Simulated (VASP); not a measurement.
A cell of Si (diamond) near equilibrium:

```yaml
crystal:
  lattice:
    - [0.00000, 2.71782, 2.71782]
    - [2.71782, 0.00000, 2.71782]
    - [2.71782, 2.71782, 0.00000]
  atoms:
    - { symbol: Si, position: [0.00000, 0.00000, 0.00000] }
    - { symbol: Si, position: [0.25000, 0.25000, 0.25000] }
```

Level of theory: PBEsol GGA, VASP's PBE PAW potentials (set 64) (plane waves; VASP).

```json
[
 {"run": "as it is", "ΔE (meV/atom)": "0.0", "σxx": "0.01", "σyy": "0.01", "σzz": "0.01", "largest shear component, with its sign (GPa)": "0.00", "largest force (eV/Å)": "0.000", "gap (eV)": "0.51"},
 {"run": "after one change", "ΔE (meV/atom)": "2.6", "σxx": "0.05", "σyy": "0.06", "σzz": "0.06", "largest shear component, with its sign (GPa)": "2.06", "largest force (eV/Å)": "0.196", "gap (eV)": "0.46"}
]
```
Stress is in GPa, positive when the cell is compressed; gaps are those on the k-mesh, and 0.00 means metallic.

What was changed between the two runs?
A) isotropic strain of -0.5 %
B) shear strain γ_yz = -2.0 %
C) uniaxial strain of -0.5 % along z
D) uniaxial strain of +1.0 % along x

B, shear strain γ_yz = -2.0 %

The compound is Si in the diamond structure.
